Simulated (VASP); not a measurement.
Output of a VASP run:

### OUTCAR
```
 ion  position               nearest neighbor table
   1  0.000  0.000  0.000-   3 2.09   6 2.09   5 2.10   4 2.10   4 2.10   5 2.10
   2  0.500  0.500  0.500-   4 2.09   5 2.09   3 2.10   6 2.10   3 2.10   6 2.10
   3  0.304  0.304  0.000-   1 2.09   2 2.10   2 2.10
   4  0.804  0.196  0.500-   2 2.09   1 2.10   1 2.10
   5  0.196  0.804  0.500-   2 2.09   1 2.10   1 2.10
   6  0.696  0.696  0.000-   1 2.09   2 2.10   2 2.10
  LATTYP: Found a simple tetragonal cell.
 ALAT       =     4.8488209716
 C/A-ratio  =     0.6638300162
 Subroutine PRICEL returns:
 Original cell was already a primitive cell.
 Subroutine GETGRP returns: Found 16 space group operations
The static configuration has the point symmetry D_2h.
 The point group associated with its full space group is D_4h.
The dynamic configuration has the point symmetry D_2h.
 Subroutine INISYM returns: Found 16 space group operations
 Subroutine IBZKPT returns following result:
 Found     24 irreducible k-points:

 Following reciprocal coordinates:
            Coordinates               Weight
  0.000000  0.000000  0.000000      1.000000
  0.200000  0.000000  0.000000      4.000000
  0.400000  0.000000  0.000000      4.000000
  0.200000  0.200000  0.000000      4.000000
  0.400000  0.200000  0.000000      8.000000
  0.400000  0.400000  0.000000      4.000000
  0.000000  0.000000  0.142857      2.000000
  0.200000  0.000000  0.142857      8.000000
  0.400000  0.000000  0.142857      8.000000
  0.200000  0.200000  0.142857      8.000000
  0.400000  0.200000  0.142857     16.000000
  0.400000  0.400000  0.142857      8.000000
  0.000000  0.000000  0.285714      2.000000
  0.200000  0.000000  0.285714      8.000000
  0.400000  0.000000  0.285714      8.000000
  0.200000  0.200000  0.285714      8.000000
  0.400000  0.200000  0.285714     16.000000
  0.400000  0.400000  0.285714      8.000000
  0.000000  0.000000  0.428571      2.000000
  0.200000  0.000000  0.428571      8.000000
  0.400000  0.000000  0.428571      8.000000
  0.200000  0.200000  0.428571      8.000000
  0.400000  0.200000  0.428571     16.000000
  0.400000  0.400000  0.428571      8.000000
   k-points           NKPTS =     24   k-points in BZ     NKDIM =     24   number of bands    NBANDS=     31
   number of dos      NEDOS =    301   number of ions     NIONS =      6
   total plane-waves  NPLWV =  31104
   dimension x,y,z NGX =    36 NGY =   36 NGZ =   24
   dimension x,y,z NGXF=    72 NGYF=   72 NGZF=   48
   ions per type =               2   4
   PREC   = accura    normal or accurate (medium, high low for compatibility)
   ISTART =      0    job   : 0-new  1-cont  2-samecut
   ICHARG =      2    charge: 1-file 2-atom 10-const
   ISPIN  =      1    spin polarized calculation?
   LNONCOLLINEAR =      F non collinear calculations
   LSORBIT =      F    spin-orbit coupling
   INIWAV =      1    electr: 0-lowe 1-rand  2-diag
   ENCUT  =  520.0 eV  38.22 Ry    6.18 a.u.   9.02  9.02  5.98*2*pi/ulx,y,z
   NELM   =    100;   NELMIN=  2; NELMDL= -5     # of ELM steps
   EDIFF  = 0.1E-06   stopping-criterion for ELM
   LREAL  =      F    real-space projection
   NLSPLINE    = F    spline interpolate recip. space projectors
   LMAXMIX     =    4 max onsite mixed and CHGCAR
   VOSKOWN=      0    Vosko Wilk Nusair interpolation
   EDIFFG = -.1E-01   stopping-criterion for IOM
   NSW    =     30    number of steps for IOM
   NBLOCK =      1;   KBLOCK =     30    inner block; outer block
   IBRION =      2    ionic relax: 0-MD 1-quasi-New 2-CG
   NFREE  =      1    steps in history (QN), initial steepest desc. (CG)
   ISIF   =      4    stress and relaxation
   ISYM   =      2    0-nonsym 1-usesym 2-fastsym
   TEIN   =    0.0    initial temperature
   TEBEG  =    0.0;   TEEND  =   0.0 temperature during run
   SMASS  =  -3.00    Nose mass-parameter (am)
   PSTRESS=    0.0 pullay stress
   NELECT =      52.0000    total number of electrons
   EFERMI =   0.00;   METHOD = LEGACY
   ISMEAR =     0;   SIGMA  =   0.05  broadening in eV -4-tet -1-fermi 0-gaus
...
```

File OSZICAR:
```
...
DAV:   6    -0.231505632153E+02    0.30397E+01   -0.93704E+00  2409   0.502E+01    0.770E+00
DAV:   7    -0.232756728802E+02   -0.12511E+00   -0.24136E+00  1502   0.109E+01    0.498E+00
DAV:   8    -0.233042228325E+02   -0.28550E-01   -0.83576E-01  2305   0.180E+01    0.208E+00
DAV:   9    -0.232254746574E+02    0.78748E-01   -0.34774E-01  2653   0.177E+01    0.199E-01
DAV:  10    -0.232316594098E+02   -0.61848E-02   -0.55868E-02  1558   0.179E+00    0.269E-01
DAV:  11    -0.232307354874E+02    0.92392E-03   -0.39766E-03  2482   0.153E+00    0.589E-02
DAV:  12    -0.232308841697E+02   -0.14868E-03   -0.88733E-04  1586   0.266E-01    0.291E-02
DAV:  13    -0.232308776788E+02    0.64909E-05   -0.77977E-05  1775   0.274E-01    0.575E-03
DAV:  14    -0.232308795778E+02   -0.18990E-05   -0.14953E-05  2208   0.952E-02    0.822E-03
DAV:  15    -0.232308782918E+02    0.12860E-05   -0.78796E-06  1956   0.872E-02    0.242E-03
DAV:  16    -0.232308783427E+02   -0.50869E-07   -0.13370E-06  1698   0.816E-03    0.293E-04
DAV:  17    -0.232308783530E+02   -0.10344E-07   -0.10379E-08   968   0.923E-04
   1 F= -.23230878E+02 E0= -.23230878E+02  d E =-.232309E+02
       N       E                     dE             d eps       ncg     rms          rms(c)
DAV:   1    -0.232324119622E+02   -0.15336E-02   -0.28280E-01  1488   0.407E+00    0.309E-01
DAV:   2    -0.232324632202E+02   -0.51258E-04   -0.11244E-02  1768   0.925E-01    0.177E-01
DAV:   3    -0.232319217281E+02    0.54149E-03   -0.36029E-04  2153   0.275E-01    0.474E-02
DAV:   4    -0.232319004652E+02    0.21263E-04   -0.17698E-04  1809   0.118E-01    0.115E-02
DAV:   5    -0.232319018520E+02   -0.13868E-05   -0.21044E-05  1635   0.439E-02    0.473E-03
DAV:   6    -0.232319019834E+02   -0.13142E-06   -0.12736E-06  1928   0.134E-02    0.174E-03
DAV:   7    -0.232319020540E+02   -0.70601E-07   -0.13409E-07  1124   0.990E-03
   2 F= -.23231902E+02 E0= -.23231902E+02  d E =-.102370E-02
       N       E                     dE             d eps       ncg     rms          rms(c)
DAV:   1    -0.232352425878E+02   -0.33406E-02   -0.11969E+00  1488   0.837E+00    0.638E-01
DAV:   2    -0.232354430523E+02   -0.20046E-03   -0.47537E-02  1768   0.191E+00    0.365E-01
DAV:   3    -0.232331530230E+02    0.22900E-02   -0.15481E-03  2130   0.582E-01    0.989E-02
DAV:   4    -0.232330592555E+02    0.93768E-04   -0.75071E-04  1810   0.252E-01    0.236E-02
DAV:   5    -0.232330654956E+02   -0.62401E-05   -0.92663E-05  1607   0.912E-02    0.115E-02
DAV:   6    -0.232330662066E+02   -0.71100E-06   -0.52473E-06  1994   0.276E-02    0.397E-03
DAV:   7    -0.232330664893E+02   -0.28272E-06   -0.67936E-07  1770   0.213E-02    0.131E-03
DAV:   8    -0.232330664697E+02    0.19578E-07   -0.34404E-07  1447   0.865E-03
   3 F= -.23233066E+02 E0= -.23233066E+02  d E =-.218812E-02
       N       E                     dE             d eps       ncg     rms          rms(c)
DAV:   1    -0.232335558282E+02   -0.48934E-03   -0.20908E-01  1488   0.350E+00    0.267E-01
DAV:   2    -0.232335891395E+02   -0.33311E-04   -0.83239E-03  1768   0.794E-01    0.153E-01
DAV:   3    -0.232331859977E+02    0.40314E-03   -0.26755E-04  2180   0.233E-01    0.408E-02
DAV:   4    -0.232331704753E+02    0.15522E-04   -0.13008E-04  1810   0.100E-01    0.982E-03
DAV:   5    -0.232331715306E+02   -0.10553E-05   -0.15560E-05  1600   0.373E-02    0.363E-03
DAV:   6    -0.232331715939E+02   -0.63302E-07   -0.93315E-07  1765   0.112E-02
   4 F= -.23233172E+02 E0= -.23233172E+02  d E =-.229324E-02
```

OUTCAR:
```
------------------------ aborting loop because EDIFF is reached ----------------------------------------
  FORCE on cell =-STRESS in cart. coord.  units (eV):
  Direction    XX          YY          ZZ          XY          YZ          ZX
  --------------------------------------------------------------------------------------
  Total       -1.2206353     -1.2206353     -1.2106673     -0.0000000      0.0000000      0.0000000
  in kB      -25.8423016    -25.8423016    -25.6312672     -0.0000000      0.0000000      0.0000000
  external PRESSURE =     -25.7719568 kB  Pullay stress =       0.0000000 kB
  volume of cell :       75.68
      direct lattice vectors                 reciprocal lattice vectors
     4.866598218 -0.000000000  0.000000000     0.205482342  0.000000000  0.000000000
    -0.000000000  4.866598218  0.000000000     0.000000000  0.205482342  0.000000000
     0.000000000  0.000000000  3.195319931     0.000000000  0.000000000  0.312957707
 POSITION                                       TOTAL-FORCE (eV/Angst)
 -----------------------------------------------------------------------------------
      4.86660     -0.00000      0.00000        -0.000000     -0.000000     -0.000000
      2.43330      2.43330      1.59766         0.000000     -0.000000     -0.000000
      1.48718      1.48718      0.00000        -0.000159     -0.000159     -0.000000
      3.92048      0.94612      1.59766        -0.000159      0.000159      0.000000
      0.94612      3.92048      1.59766         0.000159     -0.000159     -0.000000
      3.37942      3.37942      0.00000         0.000159      0.000159      0.000000
 -----------------------------------------------------------------------------------
    total drift:                                0.000000      0.000000     -0.000000
  FREE ENERGIE OF THE ION-ELECTRON SYSTEM (eV)
  ---------------------------------------------------
  free  energy   TOTEN  =       -23.2331715939 eV

  energy  without entropy=      -23.2331715939  energy(sigma->0) =      -23.23317159

 reached required accuracy - stopping structural energy minimisation
```
(Selected blocks of OUTCAR.)

File POSCAR:
```
ZnF2
1
    4.8488209716     0.0000000000     0.0000000000
    0.0000000000     4.8488209716     0.0000000000
    0.0000000000     0.0000000000     3.2187929039
Zn F
2 4
Direct
  0.0000000000   0.0000000000   0.0000000000
  0.5000000000   0.5000000000   0.5000000000
  0.3041650265   0.3041650265   0.0000000000
  0.8041650265   0.1958349735   0.5000000000
  0.1958349735   0.8041650265   0.5000000000
  0.6958349735   0.6958349735   0.0000000000
```

### Question
Write an INCAR and KPOINTS that could have produced this output.

### Answer
Several could match; the one computed here: the input of the run itself, PBE GGA, plane waves, VASP's PBE PAW potentials (set 64).

INCAR:
```
SYSTEM = ZnF2
ISIF = 4   ! ions and shape, fixed volume
ISMEAR = 0   ! Gaussian
PREC = Accurate
EDIFF = 1E-7   ! SCF stop (eV)
IBRION = 2   ! conjugate gradients
NSW = 30   ! most ionic steps
LMAXMIX = 4   ! l cut-off of mixed one-centre charges
LREAL = .FALSE.   ! projection in real space or not
GGA = PE   ! PBE
SIGMA = 0.05
EDIFFG = -0.01   ! ionic stop
LCHARG = .FALSE.
LWAVE = .FALSE.
ALGO = Normal
LASPH = .TRUE.   ! aspherical one-centre terms
NELM = 100   ! most electronic steps
ENCUT = 520   ! plane-wave cut-off (eV)
```

### KPOINTS
```
Automatic mesh
0
Gamma
5 5 7
0 0 0
```

POTCAR, in this order: Zn F (PBE.64 set). Program: vasp_std.

The compound is ZnF2 in the rutile structure. This cell is one point of a volume scan, at 1.03 of the reference volume. Symmetry was kept, so distortions that lower it aren't found.
